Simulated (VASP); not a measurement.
OSZICAR of a static VASP run on a slab of Si on NiSi2 (12 Si and 3 Ni atoms, with vacuum):

OSZICAR:
```
       N       E                     dE             d eps       ncg     rms          rms(c)
DAV:   1    -0.818669919238E+02   -0.81867E+02   -0.15838E-04  2496   0.212E-01    0.465E-02
DAV:   2    -0.818680023858E+02   -0.10105E-02   -0.48381E-03  2664   0.128E+00    0.257E-01
DAV:   3    -0.818671377261E+02    0.86466E-03   -0.54296E-03  2584   0.121E+00    0.959E-02
DAV:   4    -0.818669314541E+02    0.20627E-03   -0.66815E-04  2584   0.362E-01    0.121E-02
DAV:   5    -0.818669298589E+02    0.15952E-05   -0.35145E-05  2104   0.515E-02    0.520E-03
DAV:   6    -0.818669296965E+02    0.16240E-06   -0.67610E-06  1696   0.300E-02
   1 F= -.81866930E+02 E0= -.81865207E+02  d E =-.516662E-02  mag=     1.0139
```

**Question.** Which electronic solver shows in the log?

**Answer.** It is blocked Davidson (ALGO = Normal, or the opening steps of other solvers). The INCAR had ALGO = Normal.

**Question.** How was spin treated?

**Answer.** Collinear spin (ISPIN = 2): the summary line carries one mag value, 1.01 μB in the cell.

**Question.** Can the final energy be trusted as converged?

**Answer.** The calculation finished and met its thresholds. It stopped with EDIFF = 1E-6, NELM = 100 (PBE GGA, plane waves, VASP's PBE PAW potentials (set 64)). This speaks for the electronic energy at fixed atoms only: the run is a single point and did not relax the structure.

The cell is a stack of Si and NiSi2 on one in-plane lattice, not a compound.
